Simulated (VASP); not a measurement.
VASP input:

### INCAR
```
ALGO = Normal
EDIFF = 1E-6
ENCUT = 400
GGA = PE
GGA_COMPAT = .False.
ISMEAR = 0
LASPH = .True.
LCHARG = .False.
LMAXMIX = 4
LREAL = .False.
LSORBIT = .True.
LWAVE = .True.
MAGMOM = 0 0 0 0 0 0 0 0 0 0 0 0
NELM = 100
PREC = Accurate
SIGMA = 0.05
SYSTEM = InGaAs2
```

**KPOINTS**
```
Automatic mesh
0
Gamma
4 4 4
0 0 0
```

### POSCAR
```
InGaAs2
1
    4.2107502126     0.0000000000     0.0000000000
    0.0000000000     4.2107502126     0.0000000000
    0.0000000000     0.0000000000     5.9975070592
In Ga As
1 1 2
Direct
  0.0000000000   0.0000000000   0.5000000000
  0.5000000000   0.5000000000   1.0000000000
  0.5000000000   0.0000000000   0.7693591871
  0.0000000000   0.5000000000   0.2306408129
```

POTCAR, in this order: In_d Ga_d As (PBE.64 set). Program: vasp_ncl.

Question: Translate this PBE+SOC calculation to Quantum ESPRESSO's pw.x.

Answer: One equivalent input (not run):
```
&CONTROL
  calculation = 'scf'
  pseudo_dir = './pseudo'
  outdir = './out'
  tprnfor = .true.
  tstress = .true.
/
&SYSTEM
  ibrav = 0
  nat = 4
  ntyp = 3
  ecutwfc = 84
  occupations = 'smearing'
  smearing = 'gaussian'
  degauss = 0.003675
  input_dft = 'pbe'
  noncolin = .true.
  lspinorb = .true.
/
&ELECTRONS
  conv_thr = 7.3e-08
  electron_maxstep = 100
/
ATOMIC_SPECIES
  In 114.818 In.upf
  Ga 69.723 Ga.upf
  As 74.922 As.upf
CELL_PARAMETERS angstrom
     4.2107502    0.0000000    0.0000000
     0.0000000    4.2107502    0.0000000
     0.0000000    0.0000000    5.9975071
ATOMIC_POSITIONS crystal
  In   0.0000000  0.0000000  0.5000000
  Ga   0.5000000  0.5000000  1.0000000
  As   0.5000000  0.0000000  0.7693592
  As   0.0000000  0.5000000  0.2306408
K_POINTS automatic
  4 4 4 0 0 0
```
Limits of the translation: the potentials are each code's own (VASP's PAW set, PseudoDojo norm-conserving files, fully relativistic, in pw.x), so ENCUT and ecutwfc are chosen apart and not converted; conv_thr bounds pw.x's estimated SCF error, while EDIFF bounds the energy change between steps.

The structure comes from a computed database's InGaAs2 entry (P-4m2); how it stands against other phases isn't given here. It was relaxed first.
